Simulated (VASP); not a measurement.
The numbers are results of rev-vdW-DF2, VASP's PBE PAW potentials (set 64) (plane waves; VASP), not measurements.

VASP input:

**INCAR**
```
! general
SYSTEM  =Ni3Al
PREC    =Accurate
ENCUT   =520
LREAL   =.FALSE.
LASPH   =.TRUE.

! electronic loop
EDIFF   =1E-7
NELM    =100
ALGO    =Normal
LMAXMIX =4

! smearing
ISMEAR  =1
SIGMA   =0.1

! functional
GGA     =MK
LUSE_VDW=.TRUE.
AGGAC   =0.0
PARAM1  =0.1234568
PARAM2  =0.7114
ZAB_VDW =-1.8867

! spin
ISPIN   =2
MAGMOM  =-0.0 3*0.2

! ions
ISIF    =2

! output
LWAVE   =.FALSE.
LCHARG  =.FALSE.
LORBIT  =10
```

**KPOINTS**
```
K-points
0
gamma
9 9 9
```

**POSCAR**
```
Ni3Al
7.0169250
  0.5000000317   0.0000000000   0.0000000000
  0.0000000000   0.5000000317   0.0000000000
  0.0000000000   0.0000000000   0.5000000317
Al Ni
1 3
Cartesian
  0.0000000000   0.0000000000   0.0000000000
  0.0000000000   0.2500000158   0.2500000158
  0.2500000158   0.0000000000   0.2500000158
  0.2500000158   0.2500000158   0.0000000000
```

POTCAR, in this order: Al Ni (PBE.64 set). Program: vasp_std.

Task: Predict the energy per atom (σ→0), cell moment, pressure, band gap (on the k-mesh).

Result: 
```yaml
energy per atom (σ→0): -3.458 eV/atom
cell_moment: 0.00 μB
band gap (on the k-mesh): none (metal, semimetal or under 0.01 eV)
pressure: 5.84 GPa
```

OSZICAR:
```
...
DAV:  13    -0.138313789660E+02    0.22301E-02   -0.18298E-02  3280   0.246E+00    0.256E-01
DAV:  14    -0.138316302660E+02   -0.25130E-03   -0.14402E-03  3220   0.716E-01    0.148E-01
DAV:  15    -0.138314892976E+02    0.14097E-03   -0.38314E-04  3460   0.382E-01    0.421E-02
DAV:  16    -0.138315097530E+02   -0.20455E-04   -0.97296E-05  3416   0.144E-01    0.428E-02
DAV:  17    -0.138315070768E+02    0.26762E-05   -0.33224E-05  3360   0.122E-01    0.142E-02
DAV:  18    -0.138315081827E+02   -0.11059E-05   -0.23299E-06  3208   0.189E-02    0.556E-03
DAV:  19    -0.138315081051E+02    0.77600E-07   -0.59337E-07  2808   0.141E-02
   1 F= -.13831508E+02 E0= -.13831577E+02  d E =0.205302E-03  mag=     0.0011
```

The compound is Ni3Al in the L1_2 structure. This cell is one point of a volume scan, at 0.97 of the reference volume. Ni3Al is a weak itinerant ferromagnet at ambient pressure. This compressed cell, started from 0.2 μB on each Ni, ended non-magnetic; so small a moment depends on the k-mesh and smearing, and only one of each was run here.
